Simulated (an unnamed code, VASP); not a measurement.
## B2O in two plane-wave programs

Aim: how closely do two programs agree when they are given the same cell, functional and k mesh? The cell is generated by rule, not measured, and may not be a known phase. The cell is taken from a series of runs on this material, whose earlier steps may have relaxed, scaled, displaced or heated it; both programs get it as it stands.

Calculated with the unnamed code; plane waves, with VASP 6.6.1 beside it; PBEsol.

The structure was built from a prototype and need not be the compound's stable phase.

### 1. Set-up

It takes space group R-3m (No. 166, trigonal). The conventional cell has a = 3.415 Å, b = 3.415 Å, c = 16.731 Å, α = 90.00°, β = 90.00°, γ = 120.00°. Nearest to B lie 4 O at 2.06 to 2.07 Å. Nearest to B lie 4 O at 2.11 to 2.12 Å. Nearest to O lie 8 B at 2.06 to 2.12 Å. Farther neighbours and most contacts between anions are not listed.

### 2. VASP: single point, PBEsol, pair 1

With cell and atoms fixed, the geometry can't cause a difference; cores, projectors, grids and the points listed under the comparison can.

Lines of VASP's logs that name or quote its potential files are left out.

The input, INCAR:

```
SYSTEM = B2O
PREC = Accurate
ENCUT = 600
EDIFF = 1E-06
NELM = 120
ISMEAR = 1
SIGMA = 0.15
LREAL = .FALSE.
ALGO = Normal
GGA = PS
NBANDS = 18
LORBIT = 11
LWAVE = .FALSE.
LCHARG = .FALSE.
ISIF = 2
LASPH = .TRUE.
GGA_COMPAT = .FALSE.
KPAR = 2
```

The input, POSCAR:

```
B2O
1.0
    0.0000000000      2.4148993545      2.4148993545
   -2.4148993545      2.4148993545      0.0000000000
   -2.4148993545     -2.4148993545      4.8297987090
B O
4 2
Direct
    0.7485121283      0.6257439359      0.8772318075
    0.7514878717      0.1242560641      0.3727681923
    0.2514878717      0.8742560641      0.6227681923
    0.2485121283      0.3757439359      0.1272318075
    0.9952184321      0.5023907840      0.5071723518
    0.0047815679      0.9976092160      0.9928276480
```

The input, KPOINTS:

```
Automatic mesh
0
Gamma
12 12 12
0 0 0
```

Potentials, in the order of the species: B and O (PBE family, release 64).

Run with:

```
$ mpirun -np 2 vasp_std
```

Numbers of over 12 decimals in the logs are rounded to 6 here.

The program printed:

```text
[banner, memory and clock lines left out]
running    2 mpi-ranks, on    1 nodes
 distrk:  each k-point on    1 cores,    2 groups
 distr:  one band on    1 cores,    1 groups

 POSCAR found type information on POSCAR B O
 POSCAR found :  2 types and       6 ions
|                                                                             |
|               ----> ADVICE to this user running VASP <----                  |
|                                                                             |
|     You enforced a specific xc type in the INCAR file but a different       |
|     [... a line on the potential file left out ...]
|     I HOPE YOU KNOW WHAT YOU ARE DOING!                                     |
|                                                                             |

 LDA part: xc-table for (Slater+PW92), standard interpolation
 POSCAR, INCAR and KPOINTS ok, starting setup
 FFT: planning ... GRIDC
 FFT: planning ... GRID_SOFT
 FFT: planning ... GRID
 WAVECAR not read
 entering main loop
       N       E                     dE             d eps       ncg     rms          rms(c)
DAV:   1     0.778251640974E+02    0.77825E+02   -0.12601E+04  6804   0.136E+03
DAV:   2    -0.184694374925E+02   -0.96295E+02   -0.93323E+02  8268   0.230E+02
DAV:   3    -0.256334027142E+02   -0.71640E+01   -0.68955E+01  9810   0.532E+01
DAV:   4    -0.257554111256E+02   -0.12201E+00   -0.12104E+00  8464   0.663E+00
DAV:   5    -0.257570583350E+02   -0.16472E-02   -0.16455E-02  8918   0.707E-01    0.562E+00
DAV:   6    -0.255966976134E+02    0.16036E+00   -0.79382E+00  8570   0.174E+01    0.563E+00
DAV:   7    -0.251538104001E+02    0.44289E+00   -0.16462E+00  8766   0.856E+00    0.114E+00
DAV:   8    -0.251539025498E+02   -0.92150E-04   -0.17812E-01  7432   0.319E+00    0.512E-01
DAV:   9    -0.251507263651E+02    0.31762E-02   -0.11361E-02  7774   0.732E-01    0.124E-01
DAV:  10    -0.251508999488E+02   -0.17358E-03   -0.91666E-04  8836   0.209E-01    0.100E-01
DAV:  11    -0.251508032662E+02    0.96683E-04   -0.39003E-04  8160   0.134E-01    0.113E-02
DAV:  12    -0.251508035994E+02   -0.33312E-06   -0.17626E-05  8878   0.302E-02    0.460E-03
DAV:  13    -0.251508038454E+02   -0.24600E-06   -0.12948E-06  4508   0.793E-03
   1 F= -.25150804E+02 E0= -.25151041E+02  d E =0.712547E-03
```

From OUTCAR (step 2):

```text
ion  position               nearest neighbor table
   1  0.749  0.626  0.877-   5 2.06
   2  0.751  0.124  0.373-
   3  0.251  0.874  0.623-   6 2.06
   4  0.249  0.376  0.127-
   5  0.995  0.502  0.507-   1 2.06
   6  0.005  0.998  0.993-   3 2.06

  LATTYP: Found a trigonal (rhomboedric) cell.
 ALAT       =     5.9152711987
 COS(alpha) =     0.8333333333

 Subroutine GETGRP returns: Found 12 space group operations
 (whereof  6 operations were pure point group operations)

The static configuration has the point symmetry C_3v.
 The point group associated with its full space group is D_3d.

 Found    189 irreducible k-points:

   k-points           NKPTS =    189   k-points in BZ     NKDIM =    189   number of bands    NBANDS=     18

   dimension x,y,z NGX =    28 NGY =   28 NGZ =   48
   dimension x,y,z NGXF=    56 NGYF=   56 NGZF=   96

   ENCUT  =  600.0 eV  44.10 Ry    6.64 a.u.   6.82  6.82 11.81*2*pi/ulx,y,z

   NELECT =      24.0000    total number of electrons

 k-points in reciprocal lattice and weights: Automatic mesh
   0.00000000  0.00000000  0.00000000       0.001
   0.08333333  0.00000000  0.00000000       0.003
   0.16666667  0.00000000 -0.00000000       0.003
   0.25000000  0.00000000  0.00000000       0.003
   0.33333333  0.00000000  0.00000000       0.003
   0.41666667  0.00000000  0.00000000       0.003
   0.50000000  0.00000000  0.00000000       0.002
   0.00000000  0.08333333 -0.00000000       0.003
   0.16666667  0.08333333 -0.00000000       0.007
[...]
-0.08333333  0.08333333  0.41666667       0.003
   0.00000000  0.00000000  0.50000000       0.001

 average (electrostatic) potential at core
       1 -30.0292       2 -29.7394       3 -30.0292       4 -29.7394       5 -73.0139
       6 -73.0139

 E-fermi :   5.2267

 k-point     1 :       0.0000    0.0000    0.0000
  band No.  band energies     occupation
    ...
      9      -0.3669      2.00000
     10       0.2555      2.00000
     11       4.8067      2.00055
     12       4.8705      2.00397
     13       4.8705      2.00397
     14       5.9958     -0.00000
     15       6.0720     -0.00000
     16       6.0720     -0.00000
     17       7.6166     -0.00000
     18       9.2820      0.00000

 k-point     2 :       0.0833    0.0000    0.0000
  band No.  band energies     occupation
    ...
      9      -0.1127      2.00000
     10       0.8127      2.00000
     11       4.6548      2.00000
     12       4.9310      2.01751
     13       4.9958      2.05172
     14       5.7412     -0.00001
     15       5.9612     -0.00000
     16       6.2464     -0.00000
     17       8.0214     -0.00000
     18       9.1452      0.00000

 k-point     3 :       0.1667    0.0000   -0.0000
  band No.  band energies     occupation
    ...
      8      -0.5973      2.00000
      9       0.2415      2.00000
     10       1.6730      2.00000
     11       4.4468      2.00000
     12       5.1460      1.78103
     13       5.2988      0.28157
     14       5.3121      0.18849
     15       5.7497     -0.00001
     16       6.6789     -0.00000
     17       8.0928     -0.00000
    ...

  Total       -0.3437626     -0.3437626     -0.3437626     -0.0718350      0.0718350      0.0718350
  in kB       -9.7771467     -9.7771467     -9.7771467     -2.0430992      2.0430992      2.0430992
  external PRESSURE =      -9.7771467 kB  Pullay stress =       0.0000000 kB

  energy-cutoff  :      600.00
  volume of cell :       56.33
      direct lattice vectors                 reciprocal lattice vectors
     0.000000000  2.414899355  2.414899355     0.207047966  0.207047966  0.207047966
    -2.414899355  2.414899355  0.000000000    -0.310571949  0.103523983 -0.103523983
    -2.414899355 -2.414899355  4.829798709    -0.103523983 -0.103523983  0.103523983

 POSITION                                       TOTAL-FORCE (eV/Angst)
 -----------------------------------------------------------------------------------
     -3.62954      1.20026      6.04443        -0.207970     -0.207970      0.207970
     -1.20026      1.21464      3.61516         0.204421      0.204421     -0.204421
     -3.61516      1.21464      3.61516         0.207970      0.207970     -0.207970
     -1.21464      1.20026      1.21464        -0.204421     -0.204421      0.204421
     -2.43799      2.39181      4.85289        -1.008561     -1.008561      1.008561
     -4.80670      0.02309      4.80670         1.008561      1.008561     -1.008561
 -----------------------------------------------------------------------------------
    total drift:                                0.000000     -0.000000      0.000000

  FREE ENERGIE OF THE ION-ELECTRON SYSTEM (eV)
  ---------------------------------------------------
  free  energy   TOTEN  =       -25.1508038454 eV

  energy  without entropy=      -25.1515163921  energy(sigma->0) =      -25.15104136

 total charge
# of ion       s       p       d       tot
------------------------------------------
    1        0.833   0.568   0.000   1.401
    2        0.841   0.567   0.000   1.408
    3        0.833   0.568   0.000   1.401
    4        0.841   0.567   0.000   1.408
    5        1.670   3.099   0.000   4.770
    6        1.670   3.099   0.000   4.770
--------------------------------------------------
tot          6.689   8.469   0.000  15.158

[... 3 further parts left out ...]
```

The run ends at a pressure of -0.98 GPa, with forces up to 1.7 eV/Å.

### 3. The unnamed code: single point, PBEsol, pair 1

The unnamed code runs on its default PAW (the set named soft_2) files.

The same cell, functional, mesh and smearing now go to the unnamed code, which takes its cutoff from its data sets.

The input, input.yaml:

```yaml
crystal:
  lattice:
    - [0.0, 2.4148993545, 2.4148993545]
    - [-2.4148993545, 2.4148993545, 0.0]
    - [-2.4148993545, -2.4148993545, 4.829798709]
  atoms:
    - { symbol: B, position: [0.7485121283, 0.6257439359, 0.8772318076] }
    - { symbol: B, position: [0.7514878717, 0.1242560641, 0.3727681924] }
    - { symbol: B, position: [0.2514878717, 0.8742560641, 0.6227681924] }
    - { symbol: B, position: [0.2485121283, 0.3757439359, 0.1272318076] }
    - { symbol: O, position: [-0.004781568, 0.502390784, 0.5071723519] }
    - { symbol: O, position: [0.004781568, -0.002390784, -0.0071723519] }
kpoints:
  mp_grid: { grid: [12, 12, 12] }
hamiltonian:
  xc: pbesol
scf:
  occupations: { method: methfessel_paxton, width: 0.15 }
output:
  forces: true
  stress: true
  eigenvalues: true
```

Run with:

```
$ dft run input.yaml --threads 4 --pin off --max-ram 7168MiB --backend cpu --events-out ev --progress --plain --runs-dir out
```

The program printed:

```text
Engine: dft, aarch64-unknown-linux-gnu
Pseudopotentials: kind: paw
Pseudopotential: B, paw, valence charge 3, recommended cutoff 420 eV (normal), B.paw
Pseudopotential: O, paw, valence charge 6, recommended cutoff 420 eV (normal), O.paw
Functional definition: PBEsol
  exchange = pbesol_x
  correlation = pbesol_c
Crystal: 6 atoms, lattice volume = 56.332 Å³
Basis set: ecut = 420 eV, 1105 PW (Γ), exchange–correlation on 48×48×80 points (8 copies of the dense FFT grid, shifted against one another)
Bands: 18, of which v1, the nominal top of the filled ones, is band 12 counted from 1 (11 counted from 0)
Symmetry: 12 space group operations
Space group: R-3m (ITA 166), of the structure as read, at distance tolerance 3.8e-5 Å
k-points: 189 of 1728
Non-local potential: B, projectors of the file, l = 0: 2, l = 1: 2, l = 2: 1
Non-local potential: O, projectors of the file, l = 0: 2, l = 1: 2, l = 2: 1
PAW form: soft (Blöchl's): semilocal exchange-correlation on the pseudo side does not see the compensation charge
PAW frozen core: B, regenerated for the run's functional, and the local potential with it (the file was generated under x = pbe(κ = 0.804, μ = 0.219515), c = pbe(β = 0.066725))
PAW frozen core: O, regenerated for the run's functional, and the local potential with it (the file was generated under x = pbe(κ = 0.804, μ = 0.219515), c = pbe(β = 0.066725))
PAW one-centre angular grid: B, 110 points (default); XC on 64 Gauss nodes
PAW one-centre angular grid: O, 110 points (default); XC on 64 Gauss nodes
Initial density: superposition of atomic densities (neutral atoms: chi_scale 0, normalization atom), corrected by the library's trained network
Initial wavefunctions: pseudopotential atomic-orbital guess
Functional: x = pbesol(κ = 0.804, μ = 0.123457), c = pbesol(β = 0.046)
SCF iter   1: F=—  HF=-1713.817247 eV  |F-HF|=—  |Δ(HF+E_count)|=         —  Δρ=2.60e-2  dr2=4.28e-1  ethr=1.77e-3  ⟨swp⟩=4.2  Hψ=14929  notcnv=0
preconditioner: auto → Kerker (q_TF=auto, 2.367 Å⁻¹)  [metal: Δε(μ)=0.005 eV  Ē_g=9.757 eV  σ=0.150 eV  W_gap=0.03  n_scr=16 (ndim 8)  ℏωp=24.2 eV  f_vac=0.000  D(μ)=3.85/eV (n_scr^D=36)]
SCF iter   2: F=—  HF=-1713.766268 eV  |F-HF|=—  |Δ(HF+E_count)|=   5.10e-2  S|Δr|=    0.00e0  Δρ=1.19e-2  dr2=1.05e-1  ethr=1.77e-3  ⟨swp⟩=1.2  Hψ=4959  notcnv=0
SCF iter   3: F=—  HF=-1713.749737 eV  |F-HF|=—  |Δ(HF+E_count)|=   1.65e-2  S|Δr|=    0.00e0  Δρ=1.99e-3  dr2=2.82e-3  ethr=4.37e-4  ⟨swp⟩=1.2  Hψ=3625  notcnv=0
SCF iter   4: F=—  HF=-1713.749142 eV  |F-HF|=—  |Δ(HF+E_count)|=   5.95e-4  S|Δr|=    0.00e0  Δρ=2.76e-4  dr2=5.34e-5  ethr=1.18e-5  ⟨swp⟩=2.1  Hψ=5158  notcnv=0
SCF iter   5: F=—  HF=-1713.749168 eV  |F-HF|=—  |Δ(HF+E_count)|=   2.58e-5  S|Δr|=    0.00e0  Δρ=8.08e-5  dr2=6.27e-6  ethr=2.22e-7  ⟨swp⟩=1.0  Hψ=3428  notcnv=0  defer=2
SCF iter   6: F=—  HF=-1713.749168 eV  |F-HF|=—  |Δ(HF+E_count)|=   5.62e-7  S|Δr|=    0.00e0  Δρ=1.62e-5  dr2=1.85e-7  ethr=2.61e-8  ⟨swp⟩=1.3  Hψ=3848  notcnv=0  defer=2
SCF iter   7: F=-1713.749168 eV  HF=-1713.749168 eV  |F-HF|=2.02e-10  |Δ(HF+E_count)|=   1.29e-8  S|Δr|=    0.00e0  Δρ=2.17e-6  dr2=1.87e-9  ethr=4.17e-10  ⟨swp⟩=4.1  Hψ=9663  notcnv=0
SCF 1 converged in 7 iterations: F = -1713.749168 eV  dr2 = 1.87e-9
  greatest PAW one-centre occupation: 0.908 electrons in one spin orbital (limit 2), on the O atom at site 5 (counted from 0), in its partial waves of l = 0
SCF converged after 7 iterations
Stability not checked: this state was not tested for a lower state beside it, because cold or Methfessel-Paxton smearing, or corrected tetrahedra, fill the levels in a way that the test cannot read (fill_not_monotonic; see scf.lower_state_search)
Free energy (F): -1713.749168 eV
Harris-Foulkes:  -1713.749168 eV  (|F-HF|=2.02e-10)
Internal energy: -1713.749875 eV  (E = F + TS)
E sigma→0 (E₀):  -1713.749345 eV
Entropy (-TS):   0.000707 eV (0.118 meV/atom)
Fermi energy:    7.671386 eV
--- Per-component energies (eV) ---
  E_band       = -13.484354
  E_kinetic    = 489.235027
  E_local      = -799.150591  (includes V_loc(G=0)·N_el)
  E_nonlocal   = 156.938117
  E_hartree    = 268.729016
  E_xc         = -260.428388
  E_vxc        = -322.295590  (∫ρ·V_xc dr)
  E_paw        = -600.670883  (= ΣΔE_a)
  E_vpaw       = -75.674090  (= ΣTr[D̂ρ^β])
  E_aug_tail   = 0.004300  (compensation charges beyond the density's cutoff)
  E_ewald      = -968.535892
  E_core_change = 0.129420  (= ΣΔE_core)
  E_smearing   = 0.000707  (= −TS)
  E_closure    = 0.000000  (closes the sum)
  Σ components = -1713.749168   (vs F -1713.749168, Δ=0.00e0)
--- Forces (eV/Å), atoms counted from 1 ---
  atom   1  B     -0.20678072    -0.20678072     0.20678072
  atom   2  B      0.20406554     0.20406554    -0.20406554
  atom   3  B      0.20678072     0.20678072    -0.20678072
  atom   4  B     -0.20406554    -0.20406554     0.20406554
  atom   5  O     -1.01000151    -1.01000151     1.01000151
  atom   6  O      1.01000151     1.01000151    -1.01000151
  max |Σ_I F_I| component: 4.44e-16 eV/Å
--- Stress (GPa, compression-positive) ---
       -0.787074      -0.202298       0.202298
       -0.202298      -0.787074       0.202298
        0.202298       0.202298      -0.787074
  P = ⅓ Tr σ = -0.7871 GPa (-7.871 kbar)
--- Band table (eV; the first three rows and the last of 189) ---
  k-point 0: bands = [... 8 lower, 2.0796, 2.6979, 7.2544, 7.3185, 7.3185, 8.4379, 8.5196, 8.5196, ... 2 higher]
  k-point 1: bands = [... 8 lower, 2.0628, 2.7124, 7.1862, 7.3509, 7.3509, 8.3757, 8.5149, 8.5149, ... 2 higher]
  k-point 2: bands = [... 8 lower, 2.2309, 2.7550, 7.0274, 7.4438, 7.4438, 8.2050, 8.4972, 8.4972, ... 2 higher]
  k-point 188: bands = [... 8 lower, 5.0923, 5.1321, 7.4430, 7.6503, 7.8624, 8.0869, 8.9358, 8.9959, ... 2 higher]
```

Run time: 1.7 s. Hardware: 4 threads of Arm Neoverse V2, shared host.

Reading the cycles: dr2 is the Hartree energy of the density residual (eV), the measure of convergence; HF is the Harris–Foulkes estimate of the energy, which meets the free energy F at convergence.

The run ends at a pressure of -0.79 GPa, with forces up to 1.7 eV/Å.

### 4. Differences

Known differences besides the potentials themselves: the cutoff is 420 eV in the unnamed code and 600 eV in VASP; the unnamed code makes its cores anew for this functional, VASP keeps those of its PBE data sets. Total energies have different zeros and are not compared.

Compared:

```
      quantity  unnamed  VASP  difference
pressure (GPa)   -0.79  -0.98       +0.19
```

Forces (eV/Å; atoms numbered as in POSCAR):

```
atom        unnamed x, y, z           VASP x, y, z
  B1  -0.207, -0.207, 0.207  -0.208, -0.208, 0.208
  B2   0.204, 0.204, -0.204   0.204, 0.204, -0.204
  B3   0.207, 0.207, -0.207   0.208, 0.208, -0.208
  B4  -0.204, -0.204, 0.204  -0.204, -0.204, 0.204
  O5  -1.010, -1.010, 1.010  -1.009, -1.009, 1.009
  O6   1.010, 1.010, -1.010   1.009, 1.009, -1.009
```

The forces differ by 1.1 meV/Å r.m.s., which is 0.2 % of the r.m.s. force of 0.606 eV/Å (both taken over all components).

### 5. VASP: single point, PBEsol, pair 2

With cell and atoms fixed, the geometry can't cause a difference; cores, projectors, grids and the points listed under the comparison can.

INCAR is that of step 2.

The input, POSCAR:

```
B2O
1.0
    0.0000000000      2.4148993545      2.4148993545
   -2.4148993545      2.4148993545      0.0000000000
   -2.4148993545     -2.4148993545      4.8297987090
B O
4 2
Direct
    0.7470242566      0.6264878717      0.8794636151
    0.7529757436      0.1235121283      0.3705363847
    0.2529757436      0.8735121283      0.6205363847
    0.2470242566      0.3764878717      0.1294636151
    0.9904368642      0.5047815680      0.5143447038
    0.0095631360      0.9952184320      0.9856552960
```

KPOINTS is that of step 2.

Run with:

```
$ mpirun -np 2 vasp_std
```

The program printed:

```text
[banner, memory and clock lines left out]
running    2 mpi-ranks, on    1 nodes
[...]
[... a notice as in an earlier step ...]

 LDA part: xc-table for (Slater+PW92), standard interpolation
 POSCAR, INCAR and KPOINTS ok, starting setup
[...]
entering main loop
       N       E                     dE             d eps       ncg     rms          rms(c)
DAV:   1     0.777985283887E+02    0.77799E+02   -0.12560E+04  6804   0.136E+03
DAV:   2    -0.186682947866E+02   -0.96467E+02   -0.93411E+02  8194   0.231E+02
DAV:   3    -0.259090587758E+02   -0.72408E+01   -0.69607E+01  9834   0.536E+01
DAV:   4    -0.260298394285E+02   -0.12078E+00   -0.12008E+00  8546   0.664E+00
[...]
DAV:  11    -0.253782277031E+02    0.13907E-04   -0.39994E-05  8974   0.395E-02    0.158E-02
DAV:  12    -0.253782261491E+02    0.15540E-05   -0.89843E-06  8990   0.155E-02    0.958E-03
DAV:  13    -0.253782263158E+02   -0.16671E-06   -0.62396E-06  8136   0.169E-02
   1 F= -.25378226E+02 E0= -.25378486E+02  d E =0.779234E-03
```

Hardware: 2 MPI ranks of AMD EPYC 9R45 (Zen 5), shared host.

From OUTCAR (step 5):

```text
  Total       -1.0256966     -1.0256966     -1.0256966     -0.1470116      0.1470116      0.1470116
  in kB      -29.1724154    -29.1724154    -29.1724154     -4.1812413      4.1812413      4.1812413
  external PRESSURE =     -29.1724154 kB  Pullay stress =       0.0000000 kB

 POSITION                                       TOTAL-FORCE (eV/Angst)
 -----------------------------------------------------------------------------------
     -3.63672      1.19308      6.05162        -0.348897     -0.348897      0.348897
     -1.19308      1.22182      3.60798         0.355547      0.355547     -0.355547
     -3.60798      1.22182      3.60798         0.348897      0.348897     -0.348897
     -1.22182      1.19308      1.22182        -0.355547     -0.355547      0.355547
     -2.46109      2.36871      4.87599        -1.905794     -1.905794      1.905794
     -4.78361      0.04619      4.78361         1.905794      1.905794     -1.905794
 -----------------------------------------------------------------------------------
    total drift:                                0.000000     -0.000000     -0.000000

  FREE ENERGIE OF THE ION-ELECTRON SYSTEM (eV)
  ---------------------------------------------------
  free  energy   TOTEN  =       -25.3782263158 eV

  energy  without entropy=      -25.3790055501  energy(sigma->0) =      -25.37848606

[... 2 parts as in an earlier step ...]

[... 1 further part left out ...]
[key lines of the parts left out:]
E-fermi :   5.1849
```

The run ends at a pressure of -2.92 GPa, with forces up to 3.3 eV/Å.

(Part 1 of 2 ends here.)

[Lines on the potential files, build, host, timing and source positions are cut from VASP's logs without a mark.]

[Logs are printed without paths, hosts, clocks, repeated set-up lines and the standing remarks that a program may print on its own settings, such as how far it seeks lower states.]

[Hosts, paths, dates, database ids (printed as entryN), source tags and the programs' standing remarks are cut or masked in the printed files.]

[VASP runs that did not converge can be left out without a line of their own.]
